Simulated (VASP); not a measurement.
Method: PBEsol GGA with spin-orbit coupling, VASP's PBE PAW potentials (set 64) (plane waves; VASP).

A VASP calculation is set up with these files.

### POSCAR
```
TaN
1
    2.9399400000     0.0000000000     0.0000000000
   -1.4699700000     2.5460630000     0.0000000000
    0.0000000000     0.0000000000     2.8901800000
Ta N
1 1
Direct
  0.0000000000   0.0000000000   0.5000000000
  0.6666670000   0.3333330000   0.0000000000
```

**INCAR**
```
SYSTEM=TaN
PREC=Accurate; ENCUT=400; LREAL=.False.
LASPH=.True.
EDIFF=1E-6; NELM=100; ALGO=Normal
LMAXMIX=6
ISMEAR=-1; SIGMA=0.1
GGA=PS; GGA_COMPAT=.False.
MAGMOM=6*0.0; LSORBIT=.True.; LNONCOLLINEAR=.True.
ISIF=2
LWAVE=.False.; LCHARG=.False.; LORBIT=11
```

KPOINTS:
```
Automatic mesh
0
Gamma
9 9 8
0 0 0
```

POTCAR, in this order: Ta_pv N (PBE.64 set). Program: vasp_ncl.

Output

OUTCAR:
```
 ion  position               nearest neighbor table
   1  0.000  0.000  0.500-   2 2.23   2 2.23   2 2.23   2 2.23   2 2.23   2 2.23
   2  0.667  0.333  0.000-   1 2.23   1 2.23   1 2.23   1 2.23   1 2.23   1 2.23
  LATTYP: Found a hexagonal cell.
 ALAT       =     2.9399400000
 C/A-ratio  =     0.9830744845
 Subroutine PRICEL returns:
 Original cell was already a primitive cell.
 Subroutine GETGRP returns: Found 12 space group operations
The static configuration has the point symmetry D_3h.
The dynamic configuration has the point symmetry D_3h.
The overall configuration has the point symmetry D_3h.
 Subroutine INISYM returns: Found 12 space group operations
 Subroutine IBZKPT returns following result:
 Found     95 irreducible k-points:

 Following reciprocal coordinates:
            Coordinates               Weight
  0.000000  0.000000  0.000000      1.000000
  0.111111  0.000000  0.000000      3.000000
 -0.111111 -0.000000  0.000000      3.000000
  0.222222  0.000000  0.000000      3.000000
 -0.222222 -0.000000  0.000000      3.000000
  0.333333  0.000000  0.000000      3.000000
 -0.333333 -0.000000  0.000000      3.000000
...
```

### OSZICAR
```
       N       E                     dE             d eps       ncg     rms          rms(c)
DAV:   1     0.112958669446E+03    0.11296E+03   -0.74810E+03  4568   0.116E+03
DAV:   2    -0.214007634198E+02   -0.13436E+03   -0.12806E+03  5536   0.362E+02
DAV:   3    -0.267520314548E+02   -0.53513E+01   -0.52969E+01  5824   0.717E+01
DAV:   4    -0.268112126599E+02   -0.59181E-01   -0.59106E-01  5080   0.782E+00
DAV:   5    -0.268119775268E+02   -0.76487E-03   -0.76471E-03  5632   0.755E-01    0.237E+01
DAV:   6    -0.246126212653E+02    0.21994E+01   -0.76537E+00  5544   0.277E+01    0.104E+01
DAV:   7    -0.245115011766E+02    0.10112E+00   -0.46798E-01  5280   0.653E+00    0.679E+00
DAV:   8    -0.244810564172E+02    0.30445E-01   -0.15683E-01  5176   0.379E+00    0.103E+00
DAV:   9    -0.244763112142E+02    0.47452E-02   -0.12865E-02  5248   0.949E-01    0.249E-01
DAV:  10    -0.244761351626E+02    0.17605E-03   -0.11843E-03  5384   0.340E-01    0.193E-01
DAV:  11    -0.244760824305E+02    0.52732E-04   -0.26632E-04  5472   0.191E-01    0.326E-02
DAV:  12    -0.244760753567E+02    0.70738E-05   -0.26169E-05  5248   0.553E-02    0.115E-02
DAV:  13    -0.244760752693E+02    0.87453E-07   -0.81927E-07  3376   0.105E-02
   1 F= -.24476075E+02 E0= -.24474783E+02  d E =-.258362E-02  mag=     0.0000    -0.0000     0.0000
```

File OUTCAR:
```
------------------------ aborting loop because EDIFF is reached ----------------------------------------
  FORCE on cell =-STRESS in cart. coord.  units (eV):
  Direction    XX          YY          ZZ          XY          YZ          ZX
  --------------------------------------------------------------------------------------
  Total       -1.0704818     -1.0704821     -1.2244421      0.0000000      0.0000000      0.0000000
  in kB      -79.2788569    -79.2788740    -90.6810059      0.0000000      0.0000000      0.0000000
  external PRESSURE =     -83.0795789 kB  Pullay stress =       0.0000000 kB
  volume of cell :       21.63
      direct lattice vectors                 reciprocal lattice vectors
     2.939940000  0.000000000  0.000000000     0.340142996  0.196381629  0.000000000
    -1.469970000  2.546063000  0.000000000     0.000000000  0.392763258  0.000000000
     0.000000000  0.000000000  2.890180000     0.000000000  0.000000000  0.345999211
 POSITION                                       TOTAL-FORCE (eV/Angst)
 -----------------------------------------------------------------------------------
      0.00000      0.00000      1.44509        -0.000000      0.000000      0.000000
      1.46997      0.84869      0.00000         0.000000     -0.000000      0.000000
 -----------------------------------------------------------------------------------
    total drift:                               -0.000926      0.000538     -0.000000
  FREE ENERGIE OF THE ION-ELECTRON SYSTEM (eV)
  ---------------------------------------------------
  free  energy   TOTEN  =       -24.4760752693 eV

  energy  without entropy=      -24.4734916484  energy(sigma->0) =      -24.47478346

 total charge

# of ion       s       p       d       tot
------------------------------------------
    1        0.304   6.265   2.441   9.010
    2        1.235   2.438   0.000   3.673
--------------------------------------------------
tot          1.539   8.703   2.441  12.683

 magnetization (x)

# of ion       s       p       d       tot
------------------------------------------
    1        0.000  -0.000   0.000   0.000
    2       -0.000   0.000   0.000   0.000
--------------------------------------------------
tot         -0.000   0.000   0.000   0.000

 magnetization (y)

# of ion       s       p       d       tot
------------------------------------------
    1       -0.000   0.000  -0.000  -0.000
    2        0.000   0.000   0.000   0.000
--------------------------------------------------
tot         -0.000   0.000  -0.000   0.000

 magnetization (z)

# of ion       s       p       d       tot
------------------------------------------
    1       -0.000   0.000  -0.000  -0.000
    2        0.000  -0.000   0.000  -0.000
--------------------------------------------------
tot          0.000   0.000  -0.000  -0.000

 Ion:    1  E_soc:     -1.3242209

 Ion:    2  E_soc:     -0.0004845
```
(Selected blocks of OUTCAR.)

At this cut-off the stress carries a Pulay error, which pulls relaxed volumes low.

The structure comes from a computed database's TaN entry (P-6m2); how it stands against other phases isn't given here. The cell was not relaxed at this level. The run is one of a series of settings (GGA_COMPAT = .FALSE., LNONCOLLINEAR = .TRUE., LSORBIT = .TRUE., MAGMOM = 0.0 0.0 0.0 0.0 0.0 0.0, program vasp_ncl against the base run), some of them coarse on purpose.
